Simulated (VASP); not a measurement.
Computed with PBE GGA + U (Dudarev), VASP's PBE PAW potentials (set 64) (plane waves; VASP).

VASP input:

File KPOINTS:
```
Automatic mesh
0
Gamma
6 6 5
0 0 0
```

File POSCAR:
```
PW
5.4166360
  0.3539298192  -0.9352720028   0.0000000000
  0.3539298192   0.9352720028   0.0000000000
  0.0000000000   0.0000000000   0.6974965643
P W
2 2
direct
  0.5640000000   0.4360000000   0.2500000000
  0.4360000000   0.5640000000   0.7500000000
  0.8547500000   0.1452500000   0.2500000000
  0.1452500000   0.8547500000   0.7500000000
```

**INCAR**
```
# general
SYSTEM    = PW
PREC      = Accurate
ENCUT     = 400
LREAL     = F
LASPH     = T

# electronic loop
EDIFF     = 1E-6
NELM      = 100
ALGO      = Normal
LMAXMIX   = 2

# smearing
ISMEAR    = 0
SIGMA     = 0.05

# functional
GGA       = PE

# DFT+U
LDAU      = T
LDAUTYPE  = 2
LDAUL     = -1 2
LDAUU     = 0 5.0
LDAUJ     = 0 0
LDAUPRINT = 1

# ions
ISIF      = 2

# output
LWAVE     = F
LCHARG    = F
LORBIT    = 10
```

POTCAR, in this order: P W_sv (PBE.64 set). Program: vasp_std.

What VASP printed:

File OUTCAR:
```
 ion  position               nearest neighbor table
   1  0.564  0.436  0.250-   2 2.29   2 2.29   4 2.81   4 2.81   4 2.81   4 2.81   3 2.86   3 2.86
                             3 2.95
   2  0.436  0.564  0.750-   1 2.29   1 2.29   3 2.81   3 2.81   3 2.81   3 2.81   4 2.86   4 2.86
                             4 2.95
   3  0.855  0.145  0.250-   2 2.81   2 2.81   2 2.81   2 2.81   1 2.86   1 2.86   1 2.95   4 3.43
                             4 3.43   4 3.43   4 3.43
   4  0.145  0.855  0.750-   1 2.81   1 2.81   1 2.81   1 2.81   2 2.86   2 2.86   2 2.95   3 3.43
                             3 3.43   3 3.43   3 3.43
  LATTYP: Found a base centered orthorhombic cell.
 ALAT       =     3.8342180000
 B/A-ratio  =     2.6425351923
 C/A-ratio  =     0.9853599874
 Subroutine PRICEL returns:
 Original cell was already a primitive cell.
 Subroutine GETGRP returns: Found  8 space group operations
The static configuration has the point symmetry C_2h.
 The point group associated with its full space group is D_2h.
The dynamic configuration has the point symmetry C_2h.
 Subroutine INISYM returns: Found  8 space group operations
 Subroutine IBZKPT returns following result:
 Found     39 irreducible k-points:

 Following reciprocal coordinates:
            Coordinates               Weight
  0.000000  0.000000  0.000000      1.000000
  0.166667 -0.000000  0.000000      4.000000
  0.333333  0.000000  0.000000      4.000000
  0.500000  0.000000  0.000000      2.000000
  0.166667  0.166667  0.000000      2.000000
  0.333333  0.166667  0.000000      4.000000
  0.500000  0.166667  0.000000      4.000000
 -0.333333  0.166667  0.000000      4.000000
 -0.166667  0.166667  0.000000      2.000000
  0.333333  0.333333  0.000000      2.000000
  0.500000  0.333333  0.000000      4.000000
 -0.333333  0.333333  0.000000      2.000000
  0.500000  0.500000  0.000000      1.000000
  0.000000  0.000000  0.200000      2.000000
  0.166667 -0.000000  0.200000      8.000000
...
```

File OSZICAR:
```
       N       E                     dE             d eps       ncg     rms          rms(c)
DAV:   1     0.329088855220E+03    0.32909E+03   -0.19407E+04  2042   0.141E+03
DAV:   2    -0.648685660863E+01   -0.33558E+03   -0.33137E+03  1992   0.421E+02
DAV:   3    -0.238838717942E+02   -0.17397E+02   -0.17058E+02  2455   0.818E+01
DAV:   4    -0.244245799134E+02   -0.54071E+00   -0.52465E+00  2267   0.125E+01
DAV:   5    -0.244402034308E+02   -0.15624E-01   -0.15608E-01  2474   0.195E+00    0.190E+01
DAV:   6    -0.210448564132E+02    0.33953E+01   -0.32908E+01  2321   0.278E+01    0.573E+00
DAV:   7    -0.207641278947E+02    0.28073E+00   -0.25537E+00  2255   0.731E+00    0.343E+00
DAV:   8    -0.207386578115E+02    0.25470E-01   -0.29158E-01  2310   0.268E+00    0.746E-01
DAV:   9    -0.207402791426E+02   -0.16213E-02   -0.60258E-02  2461   0.103E+00    0.429E-01
DAV:  10    -0.207435447695E+02   -0.32656E-02   -0.13841E-02  2462   0.652E-01    0.214E-01
DAV:  11    -0.207454336093E+02   -0.18888E-02   -0.66679E-03  2509   0.316E-01    0.899E-02
DAV:  12    -0.207460429857E+02   -0.60938E-03   -0.24856E-03  2455   0.151E-01    0.801E-02
DAV:  13    -0.207463208103E+02   -0.27782E-03   -0.93308E-04  2530   0.868E-02    0.151E-01
DAV:  14    -0.207465582375E+02   -0.23743E-03   -0.93144E-04  2461   0.120E-01    0.960E-02
DAV:  15    -0.207466709675E+02   -0.11273E-03   -0.35094E-04  2669   0.559E-02    0.963E-02
DAV:  16    -0.207467371464E+02   -0.66179E-04   -0.17635E-04  2181   0.280E-02    0.109E-01
DAV:  17    -0.207467692645E+02   -0.32118E-04   -0.98963E-05  2159   0.266E-02    0.130E-01
DAV:  18    -0.207468291261E+02   -0.59862E-04   -0.16566E-04  2478   0.661E-02    0.899E-02
DAV:  19    -0.207468559750E+02   -0.26849E-04   -0.65411E-05  2492   0.284E-02    0.839E-02
DAV:  20    -0.207468716376E+02   -0.15663E-04   -0.36271E-05  2229   0.160E-02    0.842E-02
DAV:  21    -0.207468720150E+02   -0.37744E-06   -0.18830E-05  2158   0.147E-02    0.976E-02
DAV:  22    -0.207469120845E+02   -0.40069E-04   -0.44969E-04  2446   0.140E-01    0.129E-02
DAV:  23    -0.207469262134E+02   -0.14129E-04   -0.53333E-05  2556   0.339E-02    0.123E-02
DAV:  24    -0.207469341826E+02   -0.79691E-05   -0.20016E-05  2140   0.112E-02    0.379E-03
DAV:  25    -0.207469388491E+02   -0.46665E-05   -0.13596E-05  2103   0.108E-02    0.386E-03
DAV:  26    -0.207469418966E+02   -0.30475E-05   -0.80035E-06  1960   0.681E-03    0.458E-03
DAV:  27    -0.207469440818E+02   -0.21852E-05   -0.74762E-06  1929   0.105E-02    0.564E-03
DAV:  28    -0.207469442875E+02   -0.20571E-06   -0.71087E-06  1972   0.164E-02
   1 F= -.20746944E+02 E0= -.20744528E+02  d E =-.483190E-02
```

### OUTCAR
```
------------------------ aborting loop because EDIFF is reached ----------------------------------------
  FORCE on cell =-STRESS in cart. coord.  units (eV):
  Direction    XX          YY          ZZ          XY          YZ          ZX
  --------------------------------------------------------------------------------------
  Total      -15.0588942    -12.5873764     -7.0554719      0.0000000      0.0000000      0.0000000
  in kB     -328.7664946   -274.8082015   -154.0353985      0.0000000      0.0000000      0.0000000
  external PRESSURE =    -252.5366982 kB  Pullay stress =       0.0000000 kB
  volume of cell :       73.39
      direct lattice vectors                 reciprocal lattice vectors
     1.917109000 -5.066028000  0.000000000     0.260809375 -0.098696651  0.000000000
     1.917109000  5.066028000  0.000000000     0.260809375  0.098696651  0.000000000
     0.000000000  0.000000000  3.778085000     0.000000000  0.000000000  0.264684357
 POSITION                                       TOTAL-FORCE (eV/Angst)
 -----------------------------------------------------------------------------------
      1.91711     -0.64845      0.94452         0.000000     -2.644535      0.000000
      1.91711      0.64845      2.83356         0.000000      2.644535     -0.000000
      1.91711     -3.59435      0.94452         0.000000     -0.268052      0.000000
      1.91711      3.59435      2.83356         0.000000      0.268052      0.000000
 -----------------------------------------------------------------------------------
    total drift:                                0.000000     -0.000000     -0.000000
  FREE ENERGIE OF THE ION-ELECTRON SYSTEM (eV)
  ---------------------------------------------------
  free  energy   TOTEN  =       -20.7469442875 eV

  energy  without entropy=      -20.7421123872  energy(sigma->0) =      -20.74452834

 total charge

# of ion       s       p       d       tot
------------------------------------------
    1        1.077   1.284   0.000   2.361
    2        1.077   1.284   0.000   2.361
    3        2.313   6.121   3.049  11.482
    4        2.313   6.121   3.049  11.482
--------------------------------------------------
tot          6.779  14.810   6.097  27.686
```
(Selected blocks of OUTCAR.)

### OUTCAR
```
 val. band max:        9.0033907262   @ k =  -0.3333   0.3333   0.0000

 cond. band min:       9.0123180563   @ k =   0.5000   0.0000   0.4000


 Fermi energy:         9.0074252490

 k-point     1 :       0.0000    0.0000    0.0000
  band No.  band energies     occupation
      1     -66.8506      2.00000
      2     -66.8442      2.00000
      3     -31.0145      2.00000
      4     -31.0143      2.00000
      5     -30.9819      2.00000
      6     -30.9603      2.00000
      7     -30.7689      2.00000
      8     -30.6688      2.00000
      9      -5.9724      2.00000
     10      -0.4528      2.00000
     11       3.1589      2.00000
     12       3.2586      2.00000
     13       3.8945      2.00000
     14       4.9097      2.00000
     15       6.9168      2.00000
     16       7.7017      2.00000
     17       8.0447      2.00000
     18       8.1615      2.00000
     19       8.4208      2.00000
     20       8.6755      2.00000
     21       8.9899      1.38001
     22       9.0523      0.20480
     23       9.6500      0.00000

 k-point     2 :       0.1667   -0.0000    0.0000
  band No.  band energies     occupation
      1     -66.8501      2.00000
      2     -66.8445      2.00000
      3     -31.0190      2.00000
      4     -31.0104      2.00000
      5     -30.9911      2.00000
      6     -30.9630      2.00000
      7     -30.7623      2.00000
      8     -30.6726      2.00000
      9      -5.7986      2.00000
     10      -0.3018      2.00000
     11       2.3420      2.00000
     12       3.0932      2.00000
     13       4.3612      2.00000
     14       5.1759      2.00000
     15       6.3359      2.00000
     16       7.3116      2.00000
     17       7.4317      2.00000
     18       7.5430      2.00000
     19       8.5657      2.00000
     20       8.7699      2.00000
     21       9.5448      0.00000
     22       9.9184      0.00000
     23      10.0088      0.00000

 k-point     3 :       0.3333    0.0000    0.0000
...
```

Unless said otherwise, spin-orbit coupling is left out, though it shifts the bands of the heavy elements here.

The structure was generated: PW was put into the CrB type (Cmcm), which need not be its known phase. The cell was not relaxed at this level. The k-mesh is coarse (spacing up to 0.33 per Å, 2π included), so the numbers may not be converged in it. The run is one of a series of settings (LDAU = .TRUE., LDAUJ = 0 0, LDAUL = -1 2, LDAUTYPE = 2, LDAUU = 0 5.0, LMAXMIX = 2 against the base run), some of them coarse on purpose.
